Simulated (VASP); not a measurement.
VASP ran on this input.

INCAR:
```
SYSTEM = SrSe
ALGO = Normal   # blocked Davidson
PREC = Accurate
LCHARG = .False.
IBRION = 2
ENCUT = 400   # plane-wave cut-off (eV)
SIGMA = 0.05   # width (eV)
LREAL = .False.   # projection in real space or not
EDIFF = 1E-6   # SCF stop (eV)
ISIF = 3   # ions, shape and volume
EDIFFG = -0.01
GGA = PS   # PBEsol
ISMEAR = 0   # Gaussian
NSW = 60
NELM = 100   # most electronic steps
LMAXMIX = 4
LASPH = .True.
LWAVE = .False.
```

**POSCAR**
```
SrSe
1
    0.0000000000     3.4020000000     3.4020000000
    3.4020000000     0.0000000000     3.4020000000
    3.4020000000     3.4020000000     0.0000000000
Sr Se
1 1
Direct
  0.0000000000   0.0000000000   0.0000000000
  0.5000000000   0.5000000000   0.5000000000
```

**KPOINTS**
```
Automatic
0
gamma
6 6 6
0 0 0
```

POTCAR, in this order: Sr_sv Se (PBE.64 set). Program: vasp_std.

Q: Write an equivalent input for Quantum ESPRESSO's pw.x.

A: One equivalent input (not run):
```
&CONTROL
  calculation = 'vc-relax'
  pseudo_dir = './pseudo'
  outdir = './out'
  tprnfor = .true.
  tstress = .true.
  nstep = 60
  forc_conv_thr = 0.00039
/
&SYSTEM
  ibrav = 0
  nat = 2
  ntyp = 2
  ecutwfc = 86
  occupations = 'smearing'
  smearing = 'gaussian'
  degauss = 0.003675
  input_dft = 'pbesol'
/
&ELECTRONS
  conv_thr = 7.3e-08
  electron_maxstep = 100
/
&IONS
/
&CELL
/
ATOMIC_SPECIES
  Sr 87.620 Sr.upf
  Se 78.971 Se.upf
CELL_PARAMETERS angstrom
     0.0000000    3.4020000    3.4020000
     3.4020000    0.0000000    3.4020000
     3.4020000    3.4020000    0.0000000
ATOMIC_POSITIONS crystal
  Sr   0.0000000  0.0000000  0.0000000
  Se   0.5000000  0.5000000  0.5000000
K_POINTS automatic
  6 6 6 0 0 0
```
What does not carry over: the potentials are each code's own (VASP's PAW set, PseudoDojo norm-conserving files in pw.x), so ENCUT and ecutwfc are chosen apart and not converted; conv_thr bounds pw.x's estimated SCF error, while EDIFF bounds the energy change between steps; forc_conv_thr acts on force components and is met together with etot_conv_thr.

The structure was generated: SrSe was put into the rock salt type (Fm-3m), which need not be its known phase. This run relaxes it. Symmetry was kept, so distortions that lower it aren't found.
